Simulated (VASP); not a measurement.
Computed with vdW-DF2, VASP's PBE PAW potentials (set 64) (plane waves; VASP).

VASP input:

### KPOINTS
```
K-points
0
gamma
4 4 6
```

**POSCAR**
```
ZnF2
1
    4.7138815176     0.0000000000     0.0000000000
    0.0000000000     4.7138815176     0.0000000000
    0.0000000000     0.0000000000     3.1398455168
Zn F
2 4
Direct
  1.0000000000   1.0000000000   0.0000000000
  0.5000000000   0.5000000000   0.5000000000
  0.3031691143   0.3031691143   0.0000000000
  0.8031691143   0.1968308857   0.5000000000
  0.1968308857   0.8031691143   0.5000000000
  0.6968308857   0.6968308857   1.0000000000
```

### INCAR
```
NELM=100   # most electronic steps
ALGO=Normal   # blocked Davidson
ISIF=3
LCHARG=.False.
NSW=60   # most ionic steps
LASPH=.True.
ISMEAR=0
SYSTEM=ZnF2
ENCUT=520
ZAB_VDW=-1.8867
PREC=Accurate
IBRION=2
AGGAC=0.0
SIGMA=0.05
LMAXMIX=4   # l cut-off of mixed one-centre charges
GGA=ML
EDIFFG=-0.02
LREAL=.False.   # projection in real space or not
EDIFF=1E-6   # SCF stop (eV)
LUSE_VDW=.True.
LWAVE=.False.
```

POTCAR, in this order: Zn F (PBE.64 set). Program: vasp_std.

Output of the run:

**OUTCAR**
```
 ion  position               nearest neighbor table
   1  0.000  0.000  0.000-   3 2.02   6 2.02   5 2.05   4 2.05   4 2.05   5 2.05
   2  0.500  0.500  0.500-   4 2.02   5 2.02   3 2.05   6 2.05   3 2.05   6 2.05
   3  0.303  0.303  0.000-   1 2.02   2 2.05   2 2.05
   4  0.803  0.197  0.500-   2 2.02   1 2.05   1 2.05
   5  0.197  0.803  0.500-   2 2.02   1 2.05   1 2.05
   6  0.697  0.697  0.000-   1 2.02   2 2.05   2 2.05
  LATTYP: Found a simple tetragonal cell.
 ALAT       =     4.7138815176
 C/A-ratio  =     0.6660849461
 Subroutine PRICEL returns:
 Original cell was already a primitive cell.
 Subroutine GETGRP returns: Found 16 space group operations
The static configuration has the point symmetry D_2h.
 The point group associated with its full space group is D_4h.
The dynamic configuration has the point symmetry D_2h.
 Subroutine INISYM returns: Found 16 space group operations
 Subroutine IBZKPT returns following result:
 Found     24 irreducible k-points:

 Following reciprocal coordinates:
            Coordinates               Weight
  0.000000  0.000000  0.000000      1.000000
  0.250000  0.000000  0.000000      4.000000
  0.500000  0.000000  0.000000      2.000000
  0.250000  0.250000  0.000000      4.000000
  0.500000  0.250000  0.000000      4.000000
  0.500000  0.500000  0.000000      1.000000
  0.000000  0.000000  0.166667      2.000000
  0.250000  0.000000  0.166667      8.000000
  0.500000  0.000000  0.166667      4.000000
  0.250000  0.250000  0.166667      8.000000
  0.500000  0.250000  0.166667      8.000000
  0.500000  0.500000  0.166667      2.000000
  0.000000  0.000000  0.333333      2.000000
  0.250000  0.000000  0.333333      8.000000
  0.500000  0.000000  0.333333      4.000000
  0.250000  0.250000  0.333333      8.000000
  0.500000  0.250000  0.333333      8.000000
  0.500000  0.500000  0.333333      2.000000
  0.000000  0.000000  0.500000      1.000000
  0.250000  0.000000  0.500000      4.000000
  0.500000  0.000000  0.500000      2.000000
  0.250000  0.250000  0.500000      4.000000
  0.500000  0.250000  0.500000      4.000000
  0.500000  0.500000  0.500000      1.000000
   k-points           NKPTS =     24   k-points in BZ     NKDIM =     24   number of bands    NBANDS=     31
   number of dos      NEDOS =    301   number of ions     NIONS =      6
   total plane-waves  NPLWV =  31104
   dimension x,y,z NGX =    36 NGY =   36 NGZ =   24
   dimension x,y,z NGXF=    72 NGYF=   72 NGZF=   48
   ions per type =               2   4
   PREC   = accura    normal or accurate (medium, high low for compatibility)
   ISTART =      0    job   : 0-new  1-cont  2-samecut
   ICHARG =      2    charge: 1-file 2-atom 10-const
   ISPIN  =      1    spin polarized calculation?
   LNONCOLLINEAR =      F non collinear calculations
   LSORBIT =      F    spin-orbit coupling
   INIWAV =      1    electr: 0-lowe 1-rand  2-diag
   ENCUT  =  520.0 eV  38.22 Ry    6.18 a.u.   8.76  8.76  5.84*2*pi/ulx,y,z
   NELM   =    100;   NELMIN=  2; NELMDL= -5     # of ELM steps
   EDIFF  = 0.1E-05   stopping-criterion for ELM
   LREAL  =      F    real-space projection
   NLSPLINE    = F    spline interpolate recip. space projectors
   LMAXMIX     =    4 max onsite mixed and CHGCAR
   VOSKOWN=      0    Vosko Wilk Nusair interpolation
   EDIFFG = -.2E-01   stopping-criterion for IOM
   NSW    =     60    number of steps for IOM
   NBLOCK =      1;   KBLOCK =     60    inner block; outer block
   IBRION =      2    ionic relax: 0-MD 1-quasi-New 2-CG
   NFREE  =      1    steps in history (QN), initial steepest desc. (CG)
   ISIF   =      3    stress and relaxation
   ISYM   =      2    0-nonsym 1-usesym 2-fastsym
   TEIN   =    0.0    initial temperature
   TEBEG  =    0.0;   TEEND  =   0.0 temperature during run
...
```

OSZICAR:
```
       N       E                     dE             d eps       ncg     rms          rms(c)
DAV:   1     0.624003937889E+03    0.62400E+03   -0.27811E+04  1496   0.230E+03
DAV:   2     0.530212055211E+02   -0.57098E+03   -0.54689E+03  1682   0.539E+02
DAV:   3    -0.126502185915E+02   -0.65671E+02   -0.65331E+02  1712   0.197E+02
DAV:   4    -0.140088845768E+02   -0.13587E+01   -0.13575E+01  1698   0.307E+01
DAV:   5    -0.140214247260E+02   -0.12540E-01   -0.12540E-01  1726   0.281E+00    0.158E+01
DAV:   6    -0.995590785655E+01    0.40655E+01   -0.13350E+01  2320   0.522E+01    0.878E+00
DAV:   7    -0.101223920294E+02   -0.16648E+00   -0.28148E+00  1509   0.123E+01    0.567E+00
DAV:   8    -0.101383601861E+02   -0.15968E-01   -0.90465E-01  2314   0.190E+01    0.216E+00
DAV:   9    -0.100566479711E+02    0.81712E-01   -0.30651E-01  2513   0.161E+01    0.265E-01
DAV:  10    -0.100623009893E+02   -0.56530E-02   -0.68004E-02  1970   0.252E+00    0.233E-01
DAV:  11    -0.100615431274E+02    0.75786E-03   -0.56370E-03  2285   0.157E+00    0.317E-02
DAV:  12    -0.100616419898E+02   -0.98862E-04   -0.82659E-04  1644   0.426E-01    0.236E-02
DAV:  13    -0.100616382742E+02    0.37156E-05   -0.11177E-04  1754   0.177E-01    0.362E-03
DAV:  14    -0.100616385989E+02   -0.32469E-06   -0.43515E-06  1505   0.903E-02
   1 F= -.10061639E+02 E0= -.10061639E+02  d E =-.100616E+02
       N       E                     dE             d eps       ncg     rms          rms(c)
DAV:   1    -0.156913074743E+02   -0.56297E+01   -0.97733E+01  1702   0.145E+02    0.179E+01
DAV:   2    -0.107220557597E+02    0.49693E+01   -0.18509E+01  1701   0.433E+01    0.540E+00
DAV:   3    -0.103358935581E+02    0.38616E+00   -0.51841E-01  1759   0.213E+01    0.312E+00
DAV:   4    -0.102006660618E+02    0.13523E+00   -0.13404E-01  2407   0.898E+00    0.671E-01
DAV:   5    -0.102007547143E+02   -0.88652E-04   -0.73081E-02  1488   0.220E+00    0.140E-01
DAV:   6    -0.102006564247E+02    0.98290E-04   -0.26970E-04  2124   0.231E-01    0.114E-01
DAV:   7    -0.102006251439E+02    0.31281E-04   -0.90194E-04  1663   0.124E+00    0.609E-02
DAV:   8    -0.102005908051E+02    0.34339E-04   -0.28959E-04  2100   0.244E-01    0.275E-02
DAV:   9    -0.102005870436E+02    0.37615E-05   -0.19840E-05  2090   0.744E-02    0.201E-02
DAV:  10    -0.102005839785E+02    0.30651E-05   -0.10802E-05  1748   0.615E-02    0.164E-02
DAV:  11    -0.102005802624E+02    0.37161E-05   -0.91985E-06  1677   0.117E-01    0.806E-03
DAV:  12    -0.102005799258E+02    0.33665E-06   -0.44705E-06  1349   0.268E-02
   2 F= -.10200580E+02 E0= -.10200580E+02  d E =-.138941E+00
       N       E                     dE             d eps       ncg     rms          rms(c)
DAV:   1    -0.105682409490E+02   -0.36766E+00   -0.59129E+00  1847   0.337E+01    0.461E+00
DAV:   2    -0.102461385816E+02    0.32210E+00   -0.14009E+00  1739   0.128E+01    0.124E+00
DAV:   3    -0.102237925904E+02    0.22346E-01   -0.25847E-02  1679   0.609E+00    0.719E-01
DAV:   4    -0.102161863389E+02    0.76063E-02   -0.17747E-02  2470   0.230E+00    0.199E-01
DAV:   5    -0.102160636122E+02    0.12273E-03   -0.51968E-03  1876   0.104E+00    0.506E-02
DAV:   6    -0.102160437593E+02    0.19853E-04   -0.22989E-04  1759   0.501E-01    0.148E-02
DAV:   7    -0.102160510184E+02   -0.72590E-05   -0.47726E-05  2133   0.112E-01    0.539E-03
DAV:   8    -0.102160521542E+02   -0.11358E-05   -0.14694E-05  1566   0.670E-02    0.154E-03
DAV:   9    -0.102160520061E+02    0.14812E-06   -0.81246E-07   765   0.173E-02
   3 F= -.10216052E+02 E0= -.10216052E+02  d E =-.154413E+00
```

OUTCAR:
```
------------------------ aborting loop because EDIFF is reached ----------------------------------------
  FORCE on cell =-STRESS in cart. coord.  units (eV):
  Direction    XX          YY          ZZ          XY          YZ          ZX
  --------------------------------------------------------------------------------------
  Total        0.0001036      0.0001036      0.0430355      0.0000000      0.0000000      0.0000000
  in kB        0.0022092      0.0022092      0.9175027      0.0000000      0.0000000      0.0000000
  external PRESSURE =       0.3073070 kB  Pullay stress =       0.0000000 kB
  volume of cell :       75.15
      direct lattice vectors                 reciprocal lattice vectors
     4.822128589  0.000000000  0.000000000     0.207377299  0.000000000  0.000000000
    -0.000000000  4.822128589  0.000000000    -0.000000000  0.207377299  0.000000000
     0.000000000  0.000000000  3.231861961     0.000000000  0.000000000  0.309419156
 POSITION                                       TOTAL-FORCE (eV/Angst)
 -----------------------------------------------------------------------------------
      0.00000      0.00000      0.00000        -0.000000      0.000000      0.000000
      2.41106      2.41106      1.61593        -0.000000      0.000000      0.000000
      1.45867      1.45867      0.00000         0.013803      0.013803     -0.000000
      3.86973      0.95240      1.61593         0.013803     -0.013803      0.000000
      0.95240      3.86973      1.61593        -0.013803      0.013803     -0.000000
      3.36346      3.36346      0.00000        -0.013803     -0.013803      0.000000
 -----------------------------------------------------------------------------------
    total drift:                                0.000000     -0.000000      0.000000
  FREE ENERGIE OF THE ION-ELECTRON SYSTEM (eV)
  ---------------------------------------------------
  free  energy   TOTEN  =       -10.2160520061 eV

  energy  without entropy=      -10.2160520061  energy(sigma->0) =      -10.21605201

 reached required accuracy - stopping structural energy minimisation
```
(Selected blocks of OUTCAR.)

**CONTCAR**
```
ZnF2
   1.00000000000000
     4.8221285885804157    0.0000000000000000    0.0000000000000000
    -0.0000000000000000    4.8221285885804157    0.0000000000000000
     0.0000000000000000    0.0000000000000000    3.2318619610105745
  Zn              F
     2     4
Direct
     0.0000000000000000    0.0000000000000000    0.0000000000000000
     0.5000000000000000    0.5000000000000000    0.5000000000000000
     0.3024943324087457    0.3024943324087457    0.0000000000000000
     0.8024943324087456    0.1975056675912543    0.5000000000000000
     0.1975056675912543    0.8024943324087456    0.5000000000000000
     0.6975056675912544    0.6975056675912544    0.0000000000000000
```

Energy and stress use the plane-wave basis of the starting cell.

The compound is ZnF2 in the rutile structure. This run relaxes it. Symmetry was kept, so distortions that lower it aren't found. The start is the result of an earlier pass.
